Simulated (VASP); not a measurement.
Level of theory: PBE GGA, VASP's PBE PAW potentials (set 64) (plane waves; VASP).

Input for VASP

**POSCAR**
```
Sn
2.99930
 -1.0000000000   0.9434201314   0.5175534291
  1.0000000000  -0.9434201314   0.5175534291
  1.0000000000   0.9434201314  -0.5175534291
Sn
2
Cartesian
  1.0000000000   0.0000000000   0.2587767146
  0.0185800000   0.0000000000  -0.0000000000
```

### INCAR
```
SYSTEM = Sn
PREC = Low
ENCUT = 400
EDIFF = 1E-6
NELM = 100
ALGO = Normal
LREAL = .FALSE.
LASPH = .TRUE.
ISMEAR = 1
SIGMA = 0.1
GGA = PE
LMAXMIX = 4
LWAVE = .FALSE.
LCHARG = .FALSE.
ISIF = 2
```

KPOINTS:
```
K-points
0
gamma
 12 12 12
```

POTCAR, in this order: Sn_d (PBE.64 set). Program: vasp_std.

Unless said otherwise, spin-orbit coupling is left out, though it shifts the bands of the heavy elements here.

Question: Estimate the energy per atom (σ→0), pressure, largest force, band gap (on the k-mesh).

Answer: 
```json
{
 "energy per atom (σ→0)": "-3.764 eV/atom",
 "band gap (on the k-mesh)": "none (metal, semimetal or under 0.01 eV)",
 "pressure": "4.59 GPa",
 "largest_force": "0.226 eV/Å"
}
```

**OSZICAR**
```
...
DAV:   5    -0.755007487494E+01   -0.16494E-01   -0.16493E-01 23038   0.414E+00    0.253E+00
DAV:   6    -0.753359232008E+01    0.16483E-01   -0.34469E-02 22362   0.298E+00    0.142E+00
DAV:   7    -0.752831597424E+01    0.52763E-02   -0.22353E-02 22194   0.234E+00    0.170E-01
DAV:   8    -0.752821978843E+01    0.96186E-04   -0.21538E-03 19882   0.696E-01    0.348E-02
DAV:   9    -0.752822979607E+01   -0.10008E-04   -0.63142E-05 21224   0.840E-02    0.130E-02
DAV:  10    -0.752822786034E+01    0.19357E-05   -0.73732E-06 20400   0.391E-02    0.226E-03
DAV:  11    -0.752822787695E+01   -0.16610E-07   -0.33952E-07  9182   0.804E-03
   1 F= -.75282279E+01 E0= -.75282660E+01  d E =0.114455E-03
```

The crystal is Sn in a distorted beta structure: the tetragonal cell is strained to an orthorhombic one and one atom is shifted off its site, which lowers the symmetry to C2/m. Neither the cell nor the atoms were relaxed, so the force and pressure belong to this distorted geometry. The run is one of a series of settings (PREC = Low against the base run), some of them coarse on purpose.
